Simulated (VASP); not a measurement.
Here is the system:

```
CELL_PARAMETERS angstrom
      0.00000     2.96996     2.96996
      2.96996     0.00000     2.96996
      2.96996     2.96996     0.00000
ATOMIC_POSITIONS crystal
  Hg 0.00000 0.00000 0.00000
  S  0.25000 0.25000 0.25000
```

The numbers are results of PBE GGA, VASP's PBE PAW potentials (set 64) (plane waves; VASP 6.6.1), not measurements. Run with 520 eV cut-off, 11×11×11 Γ-centred mesh, first-order Methfessel-Paxton smearing of 0.10 eV, potentials Hg S.

Task: Give the stress tensor in GPa (positive for a compressed cell).

Result: 
```
1.66  0.00  0.00
0.00  1.66  0.00
0.00  0.00  1.66
```
The pressure is its mean diagonal, 1.66 GPa.

The compound is HgS in the zinc blende structure, metacinnabar; cinnabar is the stable form. This cell is one point of a volume scan, at 0.97 of the reference volume.
